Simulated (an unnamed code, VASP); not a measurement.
## Al7As7H18 (AlAs wire along [111], 14 atoms a period, H-terminated): VASP beside the unnamed code

One calculation is typed for both programs; each brings its own data sets. How far apart do they land? Of the first pair: The structure shown is the start of the unnamed-code relaxation below; VASP solves that cell, so the two are compared at the walk's first step.

Calculated with the unnamed code; plane waves, with VASP 6.6.1 beside it; PBE.

## (1) The starting structure

The cell holds 32 atoms: 7 Al, 7 As and 18 H. Cell: a = 13.416 Å, b = 14.420 Å, c = 9.925 Å, α = 90.0°, β = 90.0°, γ = 90.0°. Vacuum lies along a and b. The structure's axis is c.

## (2) the unnamed code: relaxation, PBE

The unnamed code runs on its PAW soft_1 files.

The two programs are compared at the cell with which this relaxation starts, whose forces are those of its first step.

input.yaml

```yaml
crystal:
  lattice:
    - [13.416, 0.0, 0.0]
    - [0.0, 14.42, 0.0]
    - [0.0, 0.0, 9.9246511274]
  atoms:
    - { symbol: Al, position: [0.348978804, 0.419545184, 0.0] }
    - { symbol: Al, position: [0.499982153, 0.662880416, 0.0] }
    - { symbol: As, position: [0.348978804, 0.419545184, 0.25] }
    - { symbol: As, position: [0.499982153, 0.662880416, 0.25] }
    - { symbol: As, position: [0.650985502, 0.419545184, 0.25] }
    - { symbol: H, position: [0.253428742, 0.633093575, 0.28060268] }
    - { symbol: H, position: [0.499982153, 0.235783634, 0.28060268] }
    - { symbol: H, position: [0.746535564, 0.633093575, 0.28060268] }
    - { symbol: H, position: [0.25464594, 0.368874101, 0.302058925] }
    - { symbol: H, position: [0.499982153, 0.764222581, 0.302058925] }
    - { symbol: H, position: [0.745318365, 0.368874101, 0.302058925] }
    - { symbol: Al, position: [0.348978804, 0.581768672, 0.333333333] }
    - { symbol: Al, position: [0.499982153, 0.338433439, 0.333333333] }
    - { symbol: Al, position: [0.650985502, 0.581768672, 0.333333333] }
    - { symbol: As, position: [0.348978804, 0.581768672, 0.583333333] }
    - { symbol: As, position: [0.499982153, 0.338433439, 0.583333333] }
    - { symbol: As, position: [0.650985502, 0.581768672, 0.583333333] }
    - { symbol: H, position: [0.25464594, 0.53109759, 0.635392258] }
    - { symbol: H, position: [0.348978804, 0.683110837, 0.635392258] }
    - { symbol: H, position: [0.405649289, 0.287762357, 0.635392258] }
    - { symbol: H, position: [0.594315016, 0.287762357, 0.635392258] }
    - { symbol: H, position: [0.650985502, 0.683110837, 0.635392258] }
    - { symbol: H, position: [0.745318365, 0.53109759, 0.635392258] }
    - { symbol: Al, position: [0.499982153, 0.500656928, 0.666666667] }
    - { symbol: As, position: [0.499982153, 0.500656928, 0.916666667] }
    - { symbol: H, position: [0.253428742, 0.470870086, 0.947269347] }
    - { symbol: H, position: [0.348978804, 0.316895378, 0.947269347] }
    - { symbol: H, position: [0.404432091, 0.714205319, 0.947269347] }
    - { symbol: H, position: [0.595532215, 0.714205319, 0.947269347] }
    - { symbol: H, position: [0.650985502, 0.316895378, 0.947269347] }
    - { symbol: H, position: [0.746535564, 0.470870086, 0.947269347] }
    - { symbol: Al, position: [0.650985502, 0.419545184, 0.0] }
kpoints:
  mp_grid: { grid: [1, 1, 9] }
scf:
  occupations: { method: fermi_dirac, width: 0.05 }
hamiltonian:
  xc: pbe
  pseudopotentials: { kind: paw, paw: { folder: soft_1 } }
relax:
  cell: { fix: [a, b, alpha, beta, gamma] }
  max_steps: 45
  f_tol: 0.03
```

Started as:

```sh
dft run input.yaml --threads 4 --pin off --max-ram 16384MiB --backend cpu --events-out ev --progress --plain --runs-dir out
```

Numbers of over 12 decimals in the logs are rounded to 6 here.

The program printed:

```text
Engine: dft, aarch64-unknown-linux-gnu
Pseudopotentials: kind: paw
Pseudopotential: Al, paw, valence charge 3, recommended cutoff 420 eV (normal), soft_1/Al.paw
Pseudopotential: As, paw, valence charge 15, recommended cutoff 420 eV (normal), soft_1/As.paw
Pseudopotential: H, paw, valence charge 1, recommended cutoff 420 eV (normal), soft_1/H.paw
Functional definition: PBE
  parameter kappa = 0.804
  parameter beta = 0.066725
  exchange = pbe_x(kappa = kappa, mu = beta*pi^2/3)
  correlation = pbe_c(beta = beta)
Crystal: 32 atoms, lattice volume = 1920.010 Å³
Basis set: ecut = 420 eV, 37525 PW (Γ), exchange–correlation on 180×200×144 points (8 copies of the dense FFT grid, shifted against one another)
Bands: 104, of which v1, the nominal top of the filled ones, is band 72 counted from 1 (71 counted from 0)
Symmetry: 2 space group operations
Space group: Pm (ITA 6), of the structure as read, at distance tolerance 1.2e-4 Å
k-points: 5 of 9 (time reversal used)
Non-local potential: Al, projectors of the file, l = 0: 2, l = 1: 2, l = 2: 1
Non-local potential: As, projectors of the file, l = 0: 2, l = 1: 2, l = 2: 3, l = 3: 1
Non-local potential: H, projectors of the file, l = 0: 2, l = 1: 1
PAW form: soft (Blöchl's): semilocal exchange-correlation on the pseudo side does not see the compensation charge
PAW one-centre angular grid: Al, 110 points (default); XC on 64 Gauss nodes
PAW one-centre angular grid: As, 590 points (default); XC on 64 Gauss nodes
PAW one-centre angular grid: H, 110 points (default); XC on 64 Gauss nodes
Initial density: superposition of atomic densities (neutral atoms: chi_scale 0, normalization atom)
Initial wavefunctions: pseudopotential atomic-orbital guess
Functional: x = pbe(κ = 0.804, μ = 0.219515), c = pbe(β = 0.066725)
SCF iter   1: F=—  HF=-38047.805079 eV  |F-HF|=—  |Δ(HF+E_count)|=         —  Δρ=3.29e-2  dr2=2.31e1  ethr=3.10e-3  ⟨swp⟩=7.0  Hψ=2424  notcnv=0  defer=18
preconditioner: auto → Resta (q_TF=auto, 1.772 Å⁻¹)  ε∞=1.6  [insulator: Δε(μ)=3.680 eV  Ē_g=9.737 eV  σ=0.050 eV  W_gap=1.00  n_scr=178 (ndim 8)  ℏωp=7.3 eV  f_vac=0.627  D(μ)=0.00/eV (n_scr^D=0)  ε∞_Penn≈1.6  vacuum switching on, ρ_ref=6.9e-3 e/Å³]
SCF iter   2: F=—  HF=-38040.857197 eV  |F-HF|=—  |Δ(HF+E_count)|=    6.95e0  Δρ=1.31e-2  dr2=3.76e0  ethr=3.10e-3  ⟨swp⟩=3.0  Hψ=791  notcnv=0  defer=140
SCF iter   3: F=—  HF=-38039.811448 eV  |F-HF|=—  |Δ(HF+E_count)|=    1.05e0  Δρ=3.22e-3  dr2=5.19e-1  ethr=2.61e-3  ⟨swp⟩=3.0  Hψ=755  notcnv=0  defer=140
SCF iter   4: F=—  HF=-38039.702041 eV  |F-HF|=—  |Δ(HF+E_count)|=   1.09e-1  Δρ=1.23e-3  dr2=2.52e-2  ethr=3.61e-4  ⟨swp⟩=4.0  Hψ=580  notcnv=0  defer=140
SCF iter   5: F=—  HF=-38039.706547 eV  |F-HF|=—  |Δ(HF+E_count)|=   4.51e-3  Δρ=2.78e-4  dr2=2.99e-3  ethr=1.75e-5  ⟨swp⟩=3.8  Hψ=848  notcnv=0  defer=122
SCF iter   6: F=—  HF=-38039.706426 eV  |F-HF|=—  |Δ(HF+E_count)|=   1.21e-4  Δρ=9.95e-5  dr2=3.24e-4  ethr=2.08e-6  ⟨swp⟩=2.0  Hψ=608  notcnv=0  defer=122
SCF iter   7: F=—  HF=-38039.706503 eV  |F-HF|=—  |Δ(HF+E_count)|=   7.71e-5  Δρ=3.65e-5  dr2=2.41e-5  ethr=2.25e-7  ⟨swp⟩=2.0  Hψ=559  notcnv=0  defer=122
SCF iter   8: F=—  HF=-38039.706457 eV  |F-HF|=—  |Δ(HF+E_count)|=   4.64e-5  Δρ=8.55e-6  dr2=1.88e-6  ethr=1.68e-8  ⟨swp⟩=2.4  Hψ=776  notcnv=0  defer=122
SCF iter   9: F=—  HF=-38039.706458 eV  |F-HF|=—  |Δ(HF+E_count)|=   1.03e-6  Δρ=2.76e-6  dr2=2.07e-7  ethr=1.31e-9  ⟨swp⟩=2.0  Hψ=683  notcnv=0  defer=122
SCF iter  10: F=-38039.706458 eV  HF=-38039.706458 eV  |F-HF|=3.01e-9  |Δ(HF+E_count)|=   2.28e-7  Δρ=8.78e-7  dr2=3.31e-8  ethr=6.94e-11  ⟨swp⟩=4.4  Hψ=1432  notcnv=0
SCF 1 converged in 10 iterations: F = -38039.706458 eV  dr2 = 3.31e-8
  greatest PAW one-centre occupation: 0.999 electrons in one spin orbital (limit 2), on the As atom at site 16 (counted from 0), in its partial waves of l = 2
relax step   1: F+E_penalty+E_count = -38039.70645821 eV  Δ(F+E_penalty+E_count) = +0.000e0 eV  max|allowed force component| = 1.746e0 eV/Å  Δτ_max = 0.0000 Å  P = +0.051 GPa  Ω = 1920.010 Å³  fix = [a, b, alpha, beta, gamma]  reactions: a -0.047, b -0.050 GPa; alpha -0.002 GPa/rad  (10 SCF iters, dr2 threshold 1.00e-7 eV, accepted)
[...]
relax step   6: F+E_penalty+E_count = -38041.07950299 eV  Δ(F+E_penalty+E_count) = -1.260e-3 eV  max|allowed force component| = 1.825e-2 eV/Å  Δτ_max = 0.0147 Å  P = -0.000 GPa  Ω = 1921.008 Å³  energy of the carried Pulay correction = -1.094e-4 eV  fix = [a, b, alpha, beta, gamma]  reactions: a +0.006, b +0.001 GPa; alpha -0.001 GPa/rad  (6 SCF iters, dr2 threshold 1.16e-7 eV, accepted)
[...]
relax step   7: F+E_penalty+E_count = -38041.07962689 eV  Δ(F+E_penalty+E_count) = -1.239e-4 eV  max|allowed force component| = 1.829e-2 eV/Å  Δτ_max = 0.0000 Å  P = +0.000 GPa  Ω = 1921.008 Å³  fix = [a, b, alpha, beta, gamma]  reactions: a +0.006, b +0.001 GPa; alpha -0.001 GPa/rad  stress off target by 6.49e-3 GPa on what of the cell is left free  SCF on the basis re-selected at this cell (its energy is not comparable with the rows above)  (5 SCF iters)
basis re-selected at this cell: Δ(F+E_penalty+E_count) = -1.239e-4 eV, ΔP = +0.000 GPa vs the last step (what re-selecting the basis moved, of the pressure what is left beyond the Pulay correction that the steps carried, after the strain that the cell walked since its last selection, with what the two solves' SCF thresholds leave and, on support functions, any second-order correction that the steps lacked; it is no m [...]
SCF converged after 5 iterations
Free energy (F): -38041.079627 eV
Harris-Foulkes:  -38041.079626 eV  (|F-HF|=8.50e-7)
Internal energy: -38041.079627 eV  (E = F + TS)
E sigma→0 (E₀):  -38041.079627 eV
Fermi energy:    -2.282289 eV
--- Per-component energies (eV) ---
  E_band       = -3246.180077
  E_kinetic    = 1066.603826
  E_local      = -46010.188954  (includes V_loc(G=0)·N_el)
  E_nonlocal   = -2668.016264
  E_hartree    = 23052.496481
  E_xc         = -906.220970
  E_vxc        = -911.968253  (∫ρ·V_xc dr)
  E_paw        = -17393.325932  (= ΣΔE_a)
  E_vpaw       = -827.586935  (= ΣTr[D̂ρ^β])
  E_aug_tail   = -0.016864  (compensation charges beyond the density's cutoff)
  E_ewald      = 4817.589050
  E_smearing   = -0.000000  (= −TS)
  E_closure    = -0.000000  (closes the sum)
  Σ components = -38041.079627   (vs F -38041.079627, Δ=0.00e0)
--- Forces (eV/Å), atoms counted from 1 ---
  atom   1  Al    -0.00815370    -0.00490988     0.00688208
  atom   2  Al     0.00000000     0.00912890     0.00694512
  atom   3  As     0.00032295     0.00046492     0.00303052
  atom   4  As     0.00000000    -0.00044286     0.00298132
  atom   5  As    -0.00032295     0.00046492     0.00303052
  atom   6  H      0.00587129    -0.00330132     0.00051976
  atom   7  H      0.00000000     0.00672416     0.00051664
  atom   8  H     -0.00587129    -0.00330132     0.00051976
  atom   9  H      0.00281159     0.00162004    -0.00221516
  atom  10  H      0.00000000    -0.00314912    -0.00228742
  atom  11  H     -0.00281159     0.00162004    -0.00221516
  atom  12  Al    -0.00083697     0.00040135    -0.00312504
  atom  13  Al     0.00000000    -0.00093388    -0.00309542
  atom  14  Al     0.00083697     0.00040135    -0.00312504
  atom  15  As     0.00465985    -0.00266968    -0.01248487
  atom  16  As     0.00000000     0.00544663    -0.01258070
  atom  17  As    -0.00465985    -0.00266968    -0.01248487
  atom  18  H     -0.00796877    -0.00191687     0.00334563
  atom  19  H     -0.00225511     0.00790294     0.00330797
  atom  20  H     -0.00574112    -0.00591933     0.00337348
  atom  21  H      0.00574112    -0.00591933     0.00337348
  atom  22  H      0.00225511     0.00790294     0.00330797
  atom  23  H      0.00796877    -0.00191687     0.00334563
  atom  24  Al     0.00000000     0.00011262     0.01829160
  atom  25  As     0.00000000    -0.00000810    -0.00217506
  atom  26  H      0.00214254     0.00256350    -0.00244411
  atom  27  H      0.00359456     0.00044653    -0.00216766
  atom  28  H     -0.00128800    -0.00312330    -0.00232107
  atom  29  H      0.00128800    -0.00312330    -0.00232107
  atom  30  H     -0.00359456     0.00044653    -0.00216766
  atom  31  H     -0.00214254     0.00256350    -0.00244411
  atom  32  Al     0.00815370    -0.00490988     0.00688208
  max |Σ_I F_I| component: 3.87e-6 eV/Å
--- Stress (GPa, compression-positive) ---
        0.006040       0.000000       0.000000
        0.000000       0.001187       0.000591
        0.000000       0.000589      -0.006493
  P = ⅓ Tr σ = 0.0002 GPa (0.002 kbar)
--- Relaxed structure (6 steps of the walk, 6 accepted, 1 SCFs on fresh bases) ---
  F+E_penalty+E_count = -38041.07962689 eV   max|allowed force component| = 1.829e-2 eV/Å   (the final SCF, on the basis selected at the relaxed cell)
  cell:  # Å, volume = 1921.0075 Å³
    - [13.416, 0.0, 0.0]
    - [0.0, 14.42, 0]
    - [0.0, 0, 9.929806]
  atoms:
    - { symbol: Al, position: [0.340951, 0.415120, -0.011757] }
    - { symbol: Al, position: [0.499982, 0.671542, -0.011793] }
    - { symbol: As, position: [0.354902, 0.422751, 0.243936] }
    - { symbol: As, position: [0.499982, 0.656593, 0.243887] }
    - { symbol: As, position: [0.645062, 0.422751, 0.243936] }
    - { symbol: H, position: [0.242399, 0.638952, 0.289071] }
    - { symbol: H, position: [0.499982, 0.223992, 0.289185] }
    - { symbol: H, position: [0.757566, 0.638952, 0.289071] }
    - { symbol: H, position: [0.264773, 0.374332, 0.305138] }
    - { symbol: H, position: [0.499982, 0.753441, 0.304997] }
    - { symbol: H, position: [0.735191, 0.374332, 0.305138] }
    - { symbol: Al, position: [0.342576, 0.585283, 0.323979] }
    - { symbol: Al, position: [0.499982, 0.331584, 0.324029] }
    - { symbol: Al, position: [0.657388, 0.585283, 0.323979] }
    - { symbol: As, position: [0.357720, 0.577158, 0.579092] }
    - { symbol: As, position: [0.499982, 0.347885, 0.579107] }
    - { symbol: As, position: [0.642245, 0.577158, 0.579092] }
    - { symbol: H, position: [0.263791, 0.536667, 0.640510] }
    - { symbol: H, position: [0.348436, 0.673091, 0.640477] }
    - { symbol: H, position: [0.415331, 0.292437, 0.640516] }
    - { symbol: H, position: [0.584633, 0.292437, 0.640516] }
    - { symbol: H, position: [0.651529, 0.673091, 0.640477] }
    - { symbol: H, position: [0.736173, 0.536667, 0.640510] }
    - { symbol: Al, position: [0.499982, 0.500744, 0.699303] }
    - { symbol: As, position: [0.499982, 0.500611, 0.940102] }
    - { symbol: H, position: [0.246986, 0.475855, 0.942660] }
    - { symbol: H, position: [0.350682, 0.308972, 0.942965] }
    - { symbol: H, position: [0.396358, 0.716697, 0.942648] }
    - { symbol: H, position: [0.603606, 0.716697, 0.942648] }
    - { symbol: H, position: [0.649283, 0.308972, 0.942965] }
    - { symbol: H, position: [0.752978, 0.475855, 0.942660] }
    - { symbol: Al, position: [0.659014, 0.415120, -0.011757] }
```

Run time: 3 min. Hardware: 4 threads of Arm Neoverse V1, shared host; peak memory 3.8 GiB.

## (3) VASP: single point, PBE, start cell, pair 1

The same cell, functional, mesh and smearing now go to VASP, with its own data sets.

Lines of VASP's logs that name or quote its potential files are left out.

INCAR

```
SYSTEM = Al7As7H18
PREC = Accurate
ENCUT = 400
EDIFF = 1E-06
NELM = 120
ISMEAR = -1
SIGMA = 0.05
LREAL = Auto
ALGO = Normal
GGA = PE
NBANDS = 60
LORBIT = 11
LWAVE = .FALSE.
LCHARG = .FALSE.
ISIF = 2
LASPH = .TRUE.
GGA_COMPAT = .FALSE.
EFERMI = MIDGAP
KPAR = 4
```

POSCAR

```
Al7As7H18
1.0
   13.4160000000      0.0000000000      0.0000000000
    0.0000000000     14.4200000000      0.0000000000
    0.0000000000      0.0000000000      9.9246510000
Al As H
7 7 18
Direct
    0.3489788312      0.4195452150      0.0000000000
    0.4999821855      0.6628804438      0.0000000000
    0.3489788312      0.5817686546      0.3333333333
    0.4999821855      0.3384334258      0.3333333333
    0.6509854651      0.5817686546      0.3333333333
    0.4999821855      0.5006569348      0.6666666667
    0.6509854651      0.4195452150      0.0000000000
    0.3489788312      0.4195452150      0.2500000252
    0.4999821855      0.6628804438      0.2500000252
    0.6509854651      0.4195452150      0.2500000252
    0.3489788312      0.5817686546      0.5833333585
    0.4999821855      0.3384334258      0.5833333585
    0.6509854651      0.5817686546      0.5833333585
    0.4999821855      0.5006569348      0.9166666919
    0.2534287418      0.6330935506      0.2806027134
    0.4999821855      0.2357836338      0.2806027134
    0.7465355546      0.6330935506      0.2806027134
    0.2546459451      0.3688741331      0.3020588835
    0.4999821855      0.7642226075      0.3020588835
    0.7453183512      0.3688741331      0.3020588835
    0.2546459451      0.5310975728      0.6353922168
    0.3489788312      0.6831108183      0.6353922168
    0.4056492993      0.2877623440      0.6353922168
    0.5943149970      0.2877623440      0.6353922168
    0.6509854651      0.6831108183      0.6353922168
    0.7453183512      0.5310975728      0.6353922168
    0.2534287418      0.4708701110      0.9472693801
    0.3489788312      0.3168953537      0.9472693801
    0.4044320960      0.7142053398      0.9472693801
    0.5955322004      0.7142053398      0.9472693801
    0.6509854651      0.3168953537      0.9472693801
    0.7465355546      0.4708701110      0.9472693801
```

KPOINTS

```
Automatic mesh
0
Gamma
1 1 9
0 0 0
```

PAW data sets: Al, As and H (PBE family, release 64).

Started as:

```sh
mpirun -np 4 vasp_std
```

The program printed:

```text
[banner, memory and clock lines left out]
running    4 mpi-ranks, on    1 nodes
[...]
LDA part: xc-table for (Slater+PW92), standard interpolation
 POSCAR, INCAR and KPOINTS ok, starting setup
[...]
entering main loop
       N       E                     dE             d eps       ncg     rms          rms(c)
DAV:   1     0.338069731025E+03    0.33807E+03   -0.17803E+04   608   0.662E+02
DAV:   2    -0.637510268685E+02   -0.40182E+03   -0.38964E+03   856   0.140E+02
DAV:   3    -0.124022479630E+03   -0.60271E+02   -0.59903E+02   752   0.591E+01
DAV:   4    -0.126373312975E+03   -0.23508E+01   -0.23468E+01   792   0.138E+01
[...]
DAV:  23    -0.118200617464E+03   -0.51640E-05   -0.25424E-07   628   0.108E-03    0.356E-04
DAV:  24    -0.118200619804E+03   -0.23396E-05   -0.79679E-08   564   0.595E-04    0.189E-04
DAV:  25    -0.118200620680E+03   -0.87600E-06   -0.20086E-08   580   0.313E-04
   1 F= -.11820062E+03 E0= -.11820062E+03  d E =-.140169E-10
```

OUTCAR, selected parts (step 3):

```text
  Total       -0.9447249     -0.9912728      2.2396893      0.0000000      0.0215708      0.0000000
  in kB       -0.7883379     -0.8271804      1.8689376      0.0000000      0.0180000      0.0000000
  external PRESSURE =       0.0844731 kB  Pullay stress =       0.0000000 kB

 POSITION                                       TOTAL-FORCE (eV/Angst)
 -----------------------------------------------------------------------------------
      4.68190      6.04984      0.00000        -0.114065     -0.063276     -0.676160
      6.70776      9.55874      0.00000         0.000000      0.133370     -0.672822
      4.68190      8.38910      3.30822        -0.437889      0.258799     -0.456101
      6.70776      4.88021      3.30822         0.000000     -0.502667     -0.453332
      8.73362      8.38910      3.30822         0.437889      0.258799     -0.456101
      6.70776      7.21947      6.61643         0.000000      0.002209      1.731730
      8.73362      6.04984      0.00000         0.114065     -0.063276     -0.676160
      4.68190      6.04984      2.48116         0.286050      0.165740      0.495094
      6.70776      9.55874      2.48116         0.000000     -0.328633      0.497614
      8.73362      6.04984      2.48116        -0.286050      0.165740      0.495094
      4.68190      8.38910      5.78938         0.016130     -0.004104     -0.221359
      6.70776      4.88021      5.78938         0.000000      0.013408     -0.225804
      8.73362      8.38910      5.78938        -0.016130     -0.004104     -0.221359
      6.70776      7.21947      9.09760         0.000000      0.006077      0.425154
[...]
-----------------------------------------------------------------------------------
    total drift:                               -0.000525      0.024946      0.001882

  FREE ENERGIE OF THE ION-ELECTRON SYSTEM (eV)
  ---------------------------------------------------
  free  energy   TOTEN  =      -118.2006206800 eV

  energy  without entropy=     -118.2006206800  energy(sigma->0) =     -118.20062068

[... 3 further parts left out ...]
[key lines of the parts left out:]
E-fermi :  -2.8599
```

## (4) Side by side

Known differences besides the potentials themselves: the data sets hold 144 valence electrons in the unnamed code (on its PAW soft_1 files) and 74 in VASP; the cutoff is 420 eV in the unnamed code and 400 eV in VASP (PREC = Accurate, projectors in real space). Total energies have different zeros and are not compared.

Forces on 10 of the 32 atoms, those with the largest forces and the largest differences (eV/Å; atoms numbered as in POSCAR):

```
atom        unnamed x, y, z           VASP x, y, z
 Al6    0.000, 0.003, 1.746    0.000, 0.002, 1.732
As12  0.000, -0.043, -0.176   0.000, 0.013, -0.226
 H18   0.484, 0.279, -0.098   0.422, 0.242, -0.072
 H20  -0.484, 0.279, -0.098  -0.422, 0.242, -0.072
 H21    0.516, 0.562, 0.073    0.457, 0.529, 0.098
 H22  -0.229, -0.728, 0.072  -0.231, -0.662, 0.097
 H23    0.745, 0.165, 0.073    0.688, 0.129, 0.097
 H24   -0.745, 0.165, 0.073   -0.688, 0.129, 0.097
 H25   0.229, -0.728, 0.072   0.231, -0.662, 0.097
 H26   -0.516, 0.562, 0.073   -0.457, 0.529, 0.098
```

The forces differ by 29 meV/Å r.m.s., which is 7.8 % of the r.m.s. force of 0.374 eV/Å (both taken over all components).

## (5) the unnamed code: relaxation, PBE

This run makes the geometry at which the two programs are then compared.

The structure compared here is the end of the unnamed-code relaxation.

This is the run of step 2 again, met here at its other cell.

(Continued in part 2 of 2.)

[Lines on the potential files, build, host, timing and source positions are cut from VASP's logs without a mark.]

[Logs are printed without paths, hosts, clocks, repeated set-up lines and the standing remarks that a program may print on its own settings, such as how far it seeks lower states.]

[Hosts, paths, dates, database ids (printed as entryN), source tags and the programs' standing remarks are cut or masked in the printed files.]

[VASP runs that did not converge can be left out without a line of their own.]
